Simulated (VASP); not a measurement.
Input for VASP

INCAR:
```
SYSTEM = BN
PREC = Accurate
ENCUT = 300
EDIFF = 1E-6
NELM = 100
ALGO = Normal
LREAL = .FALSE.
LASPH = .TRUE.
ISMEAR = 0
SIGMA = 0.05
GGA = PE
LWAVE = .FALSE.
LCHARG = .FALSE.
ISIF = 3
IBRION = 2
NSW = 40
EDIFFG = -0.01
```

KPOINTS:
```
Automatic mesh
0
Gamma
7 7 4
0 0 0
```

### POSCAR
```
BN
1
    1.3005000000    -2.2525320000     0.0000000000
    1.3005000000     2.2525320000     0.0000000000
    0.0000000000     0.0000000000     4.3044000000
B N
2 2
Direct
  0.6666670000   0.3333330000   0.5000000000
  0.3333330000   0.6666670000   0.0000000000
  0.6666670000   0.3333330000   0.8750000000
  0.3333330000   0.6666670000   0.3750000000
```

POTCAR, in this order: B N (PBE.64 set). Program: vasp_std.

Output

File standard output:
```
...
   1 F= -.34773038E+02 E0= -.34773038E+02  d E =-.347730E+02
 bond charge predicted
       N       E                     dE             d eps       ncg     rms          rms(c)
DAV:   1    -0.361795198981E+02   -0.14065E+01   -0.78678E+01   656   0.100E+02    0.114E+01
DAV:   2    -0.340192791260E+02    0.21602E+01   -0.48078E+00   700   0.210E+01    0.425E+00
DAV:   3    -0.337881727024E+02    0.23111E+00   -0.90124E-01   632   0.818E+00    0.158E+00
DAV:   4    -0.337688199495E+02    0.19353E-01   -0.31288E-02   692   0.168E+00    0.909E-01
DAV:   5    -0.337623959786E+02    0.64240E-02   -0.83832E-03   632   0.861E-01    0.337E-01
DAV:   6    -0.337621738902E+02    0.22209E-03   -0.13535E-03   680   0.328E-01    0.303E-02
DAV:   7    -0.337621643356E+02    0.95546E-05   -0.47869E-05   668   0.664E-02    0.648E-03
DAV:   8    -0.337621642298E+02    0.10583E-06   -0.55131E-07   408   0.827E-03
   2 F= -.33762164E+02 E0= -.33762164E+02  d E =0.101087E+01
 trial-energy change:    1.010873  1 .order    1.145068   -2.406683    4.696820
 bond charge predicted
       N       E                     dE             d eps       ncg     rms          rms(c)
DAV:   1    -0.362986672751E+02   -0.25365E+01   -0.29574E+01   648   0.558E+01    0.729E+00
DAV:   2    -0.353283690572E+02    0.97030E+00   -0.25818E+00   728   0.144E+01    0.221E+00
DAV:   3    -0.352686086156E+02    0.59760E-01   -0.22525E-01   664   0.398E+00    0.804E-01
DAV:   4    -0.352572442360E+02    0.11364E-01   -0.11148E-02   672   0.913E-01    0.353E-01
DAV:   5    -0.352553979941E+02    0.18462E-02   -0.26326E-03   664   0.444E-01    0.155E-01
DAV:   6    -0.352553609267E+02    0.37067E-04   -0.92138E-05   716   0.917E-02    0.246E-02
DAV:   7    -0.352553571500E+02    0.37767E-05   -0.13985E-05   704   0.295E-02    0.651E-03
DAV:   8    -0.352553573704E+02   -0.22044E-06   -0.17450E-07   388   0.453E-03
   3 F= -.35255357E+02 E0= -.35255357E+02  d E =-.482320E+00
 ZBRENT: interpolating
 bond charge predicted
       N       E                     dE             d eps       ncg     rms          rms(c)
DAV:   1    -0.352579151980E+02   -0.25580E-02   -0.26609E-02   664   0.171E+00    0.214E-01
DAV:   2    -0.352570614949E+02    0.85370E-03   -0.21457E-03   704   0.419E-01    0.669E-02
DAV:   3    -0.352570093239E+02    0.52171E-04   -0.20344E-04   672   0.121E-01    0.250E-02
DAV:   4    -0.352570025757E+02    0.67482E-05   -0.86286E-06   680   0.260E-02    0.124E-02
DAV:   5    -0.352570023172E+02    0.25852E-06   -0.24630E-06   476   0.141E-02
   4 F= -.35257002E+02 E0= -.35257002E+02  d E =-.483965E+00
 ZBRENT: interpolating
 bond charge predicted
       N       E                     dE             d eps       ncg     rms          rms(c)
DAV:   1    -0.352570844658E+02   -0.81890E-04   -0.42760E-03   664   0.685E-01    0.853E-02
DAV:   2    -0.352569477609E+02    0.13670E-03   -0.34120E-04   712   0.167E-01    0.267E-02
DAV:   3    -0.352569406481E+02    0.71128E-05   -0.32641E-05   676   0.484E-02    0.101E-02
DAV:   4    -0.352569402083E+02    0.43982E-06   -0.12602E-06   384   0.104E-02
   5 F= -.35256940E+02 E0= -.35256940E+02  d E =-.483903E+00
 ZBRENT: accuracy reached
 bond charge predicted
       N       E                     dE             d eps       ncg     rms          rms(c)
DAV:   1    -0.352568004157E+02    0.14023E-03   -0.17167E-01   652   0.398E+00    0.141E-01
DAV:   2    -0.352566881810E+02    0.11223E-03   -0.27155E-03   700   0.486E-01    0.709E-02
DAV:   3    -0.352566142566E+02    0.73924E-04   -0.18540E-04   704   0.123E-01    0.223E-02
DAV:   4    -0.352566063416E+02    0.79150E-05   -0.17107E-05   724   0.409E-02    0.101E-02
DAV:   5    -0.352566047240E+02    0.16176E-05   -0.29264E-06   612   0.180E-02    0.338E-03
DAV:   6    -0.352566045337E+02    0.19033E-06   -0.35868E-07   308   0.621E-03
   6 F= -.35256605E+02 E0= -.35256605E+02  d E =0.335675E-03
 trial-energy change:    0.000336  1 .order    0.000345   -0.001987    0.002676
 bond charge predicted
       N       E                     dE             d eps       ncg     rms          rms(c)
DAV:   1    -0.352574308852E+02   -0.82616E-03   -0.56005E-02   656   0.228E+00    0.812E-02
DAV:   2    -0.352573888785E+02    0.42007E-04   -0.88732E-04   696   0.279E-01    0.402E-02
DAV:   3    -0.352573685946E+02    0.20284E-04   -0.60879E-05   712   0.707E-02    0.126E-02
DAV:   4    -0.352573676793E+02    0.91534E-06   -0.57163E-06   688   0.236E-02
   7 F= -.35257368E+02 E0= -.35257368E+02  d E =-.427471E-03
 reached required accuracy - stopping structural energy minimisation
```

File OUTCAR:
```
------------------------ aborting loop because EDIFF is reached ----------------------------------------
  FORCE on cell =-STRESS in cart. coord.  units (eV):
  Direction    XX          YY          ZZ          XY          YZ          ZX
  --------------------------------------------------------------------------------------
  Total       -0.0301228     -0.0301228      0.0383493     -0.0000000      0.0000000      0.0000000
  in kB       -2.1500546     -2.1500545      2.7372344     -0.0000000      0.0000000      0.0000000
  external PRESSURE =      -0.5209582 kB  Pullay stress =       0.0000000 kB
  volume of cell :       22.45
      direct lattice vectors                 reciprocal lattice vectors
     1.251331963 -2.167370470 -0.000000000     0.399574226 -0.230694294 -0.000000000
     1.251331963  2.167370470  0.000000000     0.399574226  0.230694294  0.000000000
     0.000000000 -0.000000000  4.138286271     0.000000000 -0.000000000  0.241645922
  FREE ENERGIE OF THE ION-ELECTRON SYSTEM (eV)
  ---------------------------------------------------
  free  energy   TOTEN  =       -35.2573676793 eV

  energy  without entropy=      -35.2573676793  energy(sigma->0) =      -35.25736768

 reached required accuracy - stopping structural energy minimisation
```
(Selected blocks of OUTCAR.)

### Question
Read input and log: which fault does this run have?
A) ENCUT is too low for a cell relaxation, so Pulay stress biases the volume
B) the Γ-only program was given a k-mesh
C) the mesh has unequal divisions along equivalent axes and breaks the lattice's symmetry
D) MAGMOM holds more values than there are atoms

### Answer
A, ENCUT is too low for a cell relaxation, so Pulay stress biases the volume. The run ends without an error. Against the sound run, the volume decreases by 6.0 %. The energy per atom (σ→0) comes out 0.106 eV/atom lower, but this is no gain in stability, since the two runs use different cutoffs.

To mend it, set ENCUT = 520.

The mended run (PBE GGA, plane waves, VASP's PBE PAW potentials (set 64)) converges, and its OSZICAR ends with
```
   6 F= -.34834121E+02 E0= -.34834121E+02  d E =-.871187E-04
```

The compound is BN in the wurtzite structure, a metastable high-pressure form.
